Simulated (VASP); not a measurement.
# ZrPbO3 (t.b) (Pm-3m) in VASP: single point with PBEsol

Aim: the single point of ZrPbO3 (t.b) with PBEsol.

All numbers are computed with VASP 6.6.1; they aren't measurements. Logs are shortened: lines on timing, memory, paths and dates and some standing lists are left out, and cuts for length are marked.

## (1) The cell of the first run

Symmetry: Pm-3m, No. 221, cubic system. Conventional cell: a = 4.141 Å, b = 4.141 Å, c = 4.141 Å, α = 90.00°, β = 90.00°, γ = 90.00°. Pb (site symmetry m-3m) has 12 O at 2.93 Å and 8 Zr at 3.59 Å within 3.9 Å. Within 2.7 Å of Zr (site symmetry m-3m) lie 6 O at 2.07 Å. O (site symmetry 4/mmm) has 2 Zr at 2.07 Å within 2.7 Å.

## (2) Single point, PBEsol

The input, INCAR:

```
SYSTEM = ZrPbO3
PREC = Accurate
ENCUT = 600
EDIFF = 1E-6
ISMEAR = 0
SIGMA = 0.02
LREAL = .FALSE.
LASPH = .TRUE.
NELM = 120
ALGO = Normal
ISIF = 2
LWAVE = .FALSE.
LCHARG = .FALSE.
GGA = PS
NBANDS = 30
GGA_COMPAT = .FALSE.
```

The input, KPOINTS:

```
regular mesh
0
G
  8 8 8
  0 0 0
```

The input, POSCAR:

```
ZrPbO3
1.0
    4.1411442478      0.0000000000      0.0000000000
    0.0000000000      4.1411442478      0.0000000000
    0.0000000000      0.0000000000      4.1411442478
Pb Zr O
1 1 3
Direct
    0.0000000000      0.0000000000      0.0000000000
    0.5000000000      0.5000000000      0.5000000000
    0.5000000000      0.5000000000      0.0000000000
    0.0000000000      0.5000000000      0.5000000000
    0.5000000000      0.0000000000      0.5000000000
```

Potentials or basis: VASP PAW PBE potentials, release 64 (Pb_d, Zr_sv, O).

Launch:

```sh
> cat potpaw_PBE.64/Pb_d/POTCAR potpaw_PBE.64/Zr_sv/POTCAR potpaw_PBE.64/O/POTCAR > POTCAR
> mpirun -np 1 vasp_std > vasp.out
```

OUTCAR:

```text
SYSTEM = ZrPbO3
   PREC = Accurate
   ENCUT = 600
   EDIFF = 1E-6
   ISMEAR = 0
   LREAL = .FALSE.
   LASPH = .TRUE.
   NELM = 120
   ISIF = 2
   GGA = PS

 ion  position               nearest neighbor table
   1  0.000  0.000  0.000-   3 2.93   4 2.93   5 2.93   4 2.93   5 2.93   3 2.93   4 2.93   4 2.93
                             3 2.93   5 2.93   5 2.93   3 2.93   2 3.59   2 3.59   2 3.59   2 3.59
   2  0.500  0.500  0.500-   3 2.07   4 2.07   5 2.07   3 2.07   5 2.07   4 2.07   1 3.59   1 3.59
                             1 3.59   1 3.59   1 3.59   1 3.59   1 3.59   1 3.59
   3  0.500  0.500  0.000-   2 2.07   2 2.07   1 2.93   1 2.93   1 2.93   1 2.93
   4  0.000  0.500  0.500-   2 2.07   2 2.07   1 2.93   1 2.93   1 2.93   1 2.93
   5  0.500  0.000  0.500-   2 2.07   2 2.07   1 2.93   1 2.93   1 2.93   1 2.93

  LATTYP: Found a simple cubic cell.
 ALAT       =     4.1411442478

  Lattice vectors:

 A1 = (   4.1411442478,   0.0000000000,   0.0000000000)
 A2 = (   0.0000000000,   4.1411442478,   0.0000000000)
 A3 = (   0.0000000000,   0.0000000000,   4.1411442478)

Analysis of symmetry for initial positions (statically):
=====================================================================
 Subroutine PRICEL returns:
 Original cell was already a primitive cell.

 Routine SETGRP: Setting up the symmetry group for a
 simple cubic supercell.

 Subroutine GETGRP returns: Found 48 space group operations
 (whereof 48 operations were pure point group operations)
 out of a pool of 48 trial point group operations.

The static configuration has the point symmetry O_h .

Analysis of symmetry for dynamics (positions and initial velocities):
=====================================================================
 Subroutine PRICEL returns:
 Original cell was already a primitive cell.

 Routine SETGRP: Setting up the symmetry group for a
 simple cubic supercell.

 Subroutine GETGRP returns: Found 48 space group operations
 (whereof 48 operations were pure point group operations)
 out of a pool of 48 trial point group operations.

The dynamic configuration has the point symmetry O_h .

 Subroutine INISYM returns: Found 48 space group operations
 (whereof 48 operations are pure point group operations),
 and found     1 'primitive' translations

[... 94 lines left out ...]
   ISPIN  =      1    spin polarized calculation?
   LNONCOLLINEAR =      F non collinear calculations
   LSORBIT =      F    spin-orbit coupling
   LASPH  =      T    aspherical Exc in radial PAW
   ENCUT  =  600.0 eV  44.10 Ry    6.64 a.u.   8.27  8.27  8.27*2*pi/ulx,y,z
   NELM   =    120;   NELMIN=  2; NELMDL= -5     # of ELM steps
   EDIFF  = 0.1E-05   stopping-criterion for ELM
   LREAL  =      F    real-space projection
   EDIFFG = 0.1E-04   stopping-criterion for IOM
   NSW    =      0    number of steps for IOM
   IBRION =     -1    ionic relax: 0-MD 1-quasi-New 2-CG
   NFREE  =      0    steps in history (QN), initial steepest desc. (CG)
   ISIF   =      2    stress and relaxation
   ISYM   =      2    0-nonsym 1-usesym 2-fastsym
   POTIM  = 0.5000    time-step for ionic-motion
   TEBEG  =    0.0;   TEEND  =   0.0 temperature during run
   PSTRESS=    0.0 pullay stress
   NELECT =      44.0000    total number of electrons
   NUPDOWN=      -1.0000    fix difference up-down
   EMIN   =  10.00;   EMAX   =-10.00  energy-range for DOS
   EFERMI =   0.00;   METHOD = LEGACY
   ISMEAR =     0;   SIGMA  =   0.02  broadening in eV -4-tet -1-fermi 0-gaus
   EFERMI_NEDOS =   21; number of points for ismear=-14 and -15
   IALGO  =     38    algorithm
   IMIX   =      4    mixing-type and parameters
     AMIX     =   0.40;   BMIX     =  1.00
     AMIX_MAG =   1.60;   BMIX_MAG =  1.00
  volume/ion in A,a.u.               =      14.20        95.85
  Fermi-wavevector in a.u.,A,eV,Ry     =   1.395636  2.637369 26.501410  1.947799
  Thomas-Fermi vector in A             =   2.519068
   LORBIT       =      0    0 simple, 1 ext, 2 COOP (PROOUT), +10 PAW based schemes
   GGA     = PS    functional components
   LHFCALC =     F    Hartree Fock is set to
   AEXX    =    0.0000 exact exchange contribution
   IVDW    =     0    specifies the selected vdW correction
   LEPSILON=     F    determine dielectric tensor
   LRPA    =     F    only Hartree local field effects (RPA)
 non-spin polarized calculation
 Gauss-broadening in eV      SIGMA  =   0.02
  energy-cutoff  :      600.00
  volume of cell :       71.02
 maximum number of plane-waves:      2392
 NGX is ok and might be reduce to    36
   NGX = 17   NGY = 17   NGZ = 17

 number of electron      43.9999992 magnetization

 Free energy of the ion-electron system (eV)
  ---------------------------------------------------
  ext. energy  EPLUGINS =         0.00000000
  ---------------------------------------------------
  free energy    TOTEN  =       -41.10188329 eV

  energy without entropy =      -41.10188329  energy(sigma->0) =      -41.10188329

 E-fermi :   5.4903     XC(G=0): -11.2803

 val. band max:        5.4034037550   @ k =   0.5000   0.5000   0.0000
 cond. band min:       7.7337584366   @ k =   0.5000   0.0000   0.0000
 fundamental gap:      2.3303546816
 Fermi energy:         5.4902707193

 k-point     1 :       0.0000    0.0000    0.0000
  band No.  band energies     occupation
      1     -41.3390      2.00000
      2     -19.5825      2.00000
      3     -19.5825      2.00000
      4     -19.5825      2.00000
      5     -11.3341      2.00000
      6     -10.9182      2.00000
[... 781 lines left out ...]
     29      14.6580      0.00000
     30      17.4059      0.00000

 [... further k-points ...]
[... 5 lines left out ...]
  --------------------------------------------------------------------------------------
  -------------------------------------------------------------------------------------
  Total        0.0513608      0.0513608      0.0513608      0.0000000      0.0000000      0.0000000
  in kB        1.1587285      1.1587285      1.1587285      0.0000000      0.0000000      0.0000000
  external PRESSURE =       1.1587285 kB  Pullay stress =       0.0000000 kB

 VOLUME and BASIS-vectors are now :
 -----------------------------------------------------------------------------
  energy-cutoff  :      600.00
  volume of cell :       71.02
      direct lattice vectors                 reciprocal lattice vectors
     4.141144248  0.000000000  0.000000000     0.241479152  0.000000000  0.000000000
     0.000000000  4.141144248  0.000000000     0.000000000  0.241479152  0.000000000
     0.000000000  0.000000000  4.141144248     0.000000000  0.000000000  0.241479152

 POSITION                                       TOTAL-FORCE (eV/Angst)
 -----------------------------------------------------------------------------------
      0.00000      0.00000      0.00000         0.000000      0.000000      0.000000
      2.07057      2.07057      2.07057         0.000000      0.000000      0.000000
      2.07057      2.07057      0.00000         0.000000      0.000000      0.000000
      0.00000      2.07057      2.07057         0.000000      0.000000      0.000000
      2.07057      0.00000      2.07057         0.000000      0.000000      0.000000
 -----------------------------------------------------------------------------------
    total drift:                                0.000000      0.000000      0.000000

  FREE ENERGIE OF THE ION-ELECTRON SYSTEM (eV)
  ---------------------------------------------------
  free  energy   TOTEN  =       -41.1018832947 eV

  energy  without entropy=      -41.1018832947  energy(sigma->0) =      -41.10188329
```

Wall time 60 s (1 thread of Intel Xeon Platinum 8375C at 2.90GHz (Ice Lake), shared host); peak memory 0.26 GiB.

What came out:

| Property | Result |
| --- | --- |
| Free energy | -41.1019 eV |
| Pressure | 0.1 GPa |
| Band gap on the k mesh | 2.33 eV, indirect (least direct gap 2.36 eV) |

Levels at points of the mesh, in eV from the valence-band top:
| k point | band 19 | band 20 | band 21 | band 22 | band 23 | band 24 | band 25 | band 26 |
| --- | --- | --- | --- | --- | --- | --- | --- | --- |
| (0.00, 0.00, 0.00) | -1.04 | -0.39 | -0.39 | -0.39 | 3.69 | 3.69 | 3.69 | 6.48 |
| (0.50, 0.00, 0.00) | -1.29 | -0.43 | -0.43 | -0.03 | 2.33 | 3.73 | 5.10 | 5.10 |
| (0.50, 0.50, 0.00) | -2.11 | -1.60 | -0.76 | 0.00 | 4.30 | 4.44 | 4.44 | 5.94 |
| (0.50, 0.50, 0.50) | -3.55 | -0.03 | -0.03 | -0.03 | 5.68 | 5.68 | 5.68 | 7.29 |

Caveat: the PAW data sets were made with another functional, which shifts forces and pressure a little; spin-orbit coupling is left out, which moves the levels of the heavy elements. A k mesh can miss the band edges.
